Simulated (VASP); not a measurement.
Write the native input for VASP 6.6.1 that does the following.

```yaml
Task: single point
Functional: HSE06
Potentials_or_basis: VASP PAW PBE potentials, release 64 (Ca_sv, Cl)
Cutoff: 520 eV
k_mesh: 4 × 4 × 4
Occupations: gaussian, width 0.01 eV
Spin: no spin polarisation
Dipole_correction: no
Exchange_at_q_=_0: truncated
Grid_for_exact_exchange_PRECFOCK: Normal
Screening_parameter: 0.2079 1/A
Further_INCAR_settings: ALGO = Normal; EDIFF = 1e-07; NBANDS = 19
```

The system is CaCl2.

```
Ca Cl
1.0
     1.94189    1.12115    6.21490
    -1.94189    1.12115    6.21490
     0.00000   -2.24230    6.21490
Ca Cl
1 2
Direct
  0.00005 0.00005 0.00005
  0.41975 0.41975 0.41975
  0.24687 0.24687 0.24687
```

The cell was built by a generator and needn't be a form met in nature.

One way to write it, as run:

POSCAR

```
CaCl2
1.0
    1.9418859786      1.1211483925      6.2149034122
   -1.9418859786      1.1211483925      6.2149034122
    0.0000000000     -2.2422967849      6.2149034122
Ca Cl
1 2
Direct
    0.0000485455      0.0000485455      0.0000485455
    0.4197488125      0.4197488125      0.4197488125
    0.2468693087      0.2468693087      0.2468693087
```

INCAR.step1

```
ALGO = Normal ; EDIFF = 1E-5
ENCUT = 520 ; GGA = PE
ISIF = 2 ; ISMEAR = 0
LASPH = T ; LCHARG = F
LREAL = F ; LWAVE = T
NBANDS = 19 ; NELM = 100
PREC = Accurate ; SIGMA = 0.01
```

INCAR.step2

```
ALGO = Normal ; EDIFF = 1E-7
ENCUT = 520 ; GGA = PE
HFSCREEN = 0.2079 ; ISIF = 2
ISMEAR = 0 ; ISTART = 1
LASPH = T ; LCHARG = F
LHFCALC = T ; LREAL = F
LWAVE = F ; NBANDS = 19
NELM = 100 ; PREC = Accurate
PRECFOCK = Normal ; SIGMA = 0.01
```

KPOINTS

```
k-points
0
Gamma
  4 4 4
```

Potentials or basis: VASP PAW PBE potentials, release 64 (Ca_sv, Cl).

Command:

```bash
$ cat potpaw_PBE.64/Ca_sv/POTCAR potpaw_PBE.64/Cl/POTCAR > POTCAR
$ cp INCAR.step1 INCAR
$ mpirun -np 1 vasp_std > vasp.out
$ cp INCAR.step2 INCAR
$ mpirun -np 1 vasp_std > vasp.out
```

Results of the run:

```
Pressure               : 1.1 GPa
Largest force          : 0.066 eV/Å
Band gap on the k mesh : 5.73 eV, indirect (least direct gap 6.07 eV)
```

Caveat: the k mesh is coarse (spacing up to 0.47 Å⁻¹), so the values aren't converged, least of all with exact exchange; the PAW data sets were made with another functional, which shifts forces and pressure a little.

It took 44 min on 1 thread of AMD EPYC 9R45 96-Core Processor (Zen 5) (shared host), peak memory 0.45 GiB.
